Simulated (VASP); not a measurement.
# TiIClF₂: screened Coulomb integrals of an active space by constrained RPA

TiIClF₂, molecule in box, 5 atoms in the cell. PBE, constrained RPA for the effective Coulomb interaction; PAW potentials F_GW, Ti_sv_GW, Cl_GW, I_GW (PBE set).

Room added around the molecule (Å): 8; Target states: HOMO-1 to LUMO+1; Empty bands asked for: 403; Cutoff of the response function (eV): 80.

## Input

INCAR.step1:
```
SYSTEM = TiIClF2
ENCUT    = 490            ! plane-wave cutoff, eV
PREC     = Accurate       ! precision mode
ISMEAR   = -1             ! smearing method
SIGMA    = 0.02           ! smearing width, eV
LASPH    = .TRUE.         ! aspherical terms in the spheres
EDIFF    = 1E-7           ! SCF threshold, eV
GGA      = PE             ! functional
ALGO     = Normal         ! electronic algorithm
NELM     = 150            ! most SCF steps
LWAVE    = .TRUE.         ! write WAVECAR
LCHARG   = .FALSE.        ! write CHGCAR
```

INCAR.step2, as INCAR.step1 but for:
```
- NELM = 150
+ NELM = 40
+ NELMIN = 12
+ NBANDS = 423
+ LOPTICS = .TRUE.
```

INCAR.step3:
```
ENCUT    = 490            # plane-wave cutoff, eV
PREC     = Accurate       # precision mode
ISMEAR   = -1             # smearing method
SIGMA    = 0.02           # smearing width, eV
LASPH    = True           # aspherical terms in the spheres
GGA      = PE             # functional
ALGO     = CRPA           # electronic algorithm
NBANDS   = 424            # bands
ENCUTGW  = 80             # cutoff of the response function
PRECFOCK = Fast         
LOCALIZED_BASIS= BLOCH        
LWAVE    = False          # write WAVECAR
LCHARG   = False          # write CHGCAR
NCRPA_BANDS= 19 20 21 22  
NTARGET_STATES= 19 20 21 22   
```

KPOINTS:
```
k-points
0
Gamma
  1 1 1
```

POSCAR:
```
TiIClF2
1.0
   11.1900000000      0.0000000000      0.0000000000
    0.0000000000     11.3000000000      0.0000000000
    0.0000000000      0.0000000000     10.6100000000
F Ti Cl I
2 1 1 1
Direct
    0.5132931200      0.4118628400      0.6228793600
    0.6426407500      0.3541106200      0.4019274200
    0.5184137600      0.4274734500      0.4604288400
    0.3573592500      0.3547389400      0.3771206400
    0.5337220700      0.6458893800      0.4056409100
```

Commands (each step's output is kept before the next begins):
```
cat potpaw_PBE.64/F_GW/POTCAR potpaw_PBE.64/Ti_sv_GW/POTCAR potpaw_PBE.64/Cl_GW/POTCAR potpaw_PBE.64/I_GW/POTCAR > POTCAR
cp INCAR.step1 INCAR
mpirun -np 4 vasp_std > vasp.out
cp INCAR.step2 INCAR
mpirun -np 4 vasp_std > vasp.out
cp INCAR.step3 INCAR
mpirun -np 4 vasp_std > vasp.out
```

## Result

- Screened Coulomb integral, mean over all pairs of target states (eV): 6.20
- Bare Coulomb integral, mean over all pairs (eV): 8.94
- Screened exchange between different states, mean (eV): 0.25
- Bare exchange between different states, mean (eV): 0.43

Target levels:

| Band | Energy (eV) | Occupation |
|---|---|---|
| 19 | -6.67 | 1.00 |
| 20 | -6.64 | 1.00 |
| 21 | -3.65 | 0.00 |
| 22 | -3.53 | 0.00 |

Screened density-density integrals (eV):

| Band | 19 | 20 | 21 | 22 |
|---|---|---|---|---|
| 19 | 7.33 | 6.46 | 5.28 | 5.33 |
| 20 | 6.46 | 7.03 | 5.44 | 5.26 |
| 21 | 5.28 | 5.44 | 7.67 | 6.84 |
| 22 | 5.33 | 5.26 | 6.84 | 8.01 |

Screened exchange integrals (eV):

| Band | 19 | 20 | 21 | 22 |
|---|---|---|---|---|
| 19 | 7.33 | 0.35 | 0.06 | 0.25 |
| 20 | 0.35 | 7.03 | 0.32 | 0.05 |
| 21 | 0.06 | 0.32 | 7.67 | 0.48 |
| 22 | 0.25 | 0.05 | 0.48 | 8.01 |

Bare density-density integrals (eV):

| Band | 19 | 20 | 21 | 22 |
|---|---|---|---|---|
| 19 | 10.04 | 8.69 | 6.21 | 6.26 |
| 20 | 8.69 | 9.43 | 6.35 | 6.07 |
| 21 | 6.21 | 6.35 | 14.18 | 13.56 |
| 22 | 6.26 | 6.07 | 13.56 | 15.17 |

VASP 6.6.1 took 378 s on 4 cores (Intel Xeon Platinum 8259CL @ 2.50GHz (Skylake/Cascade Lake)), a shared host.
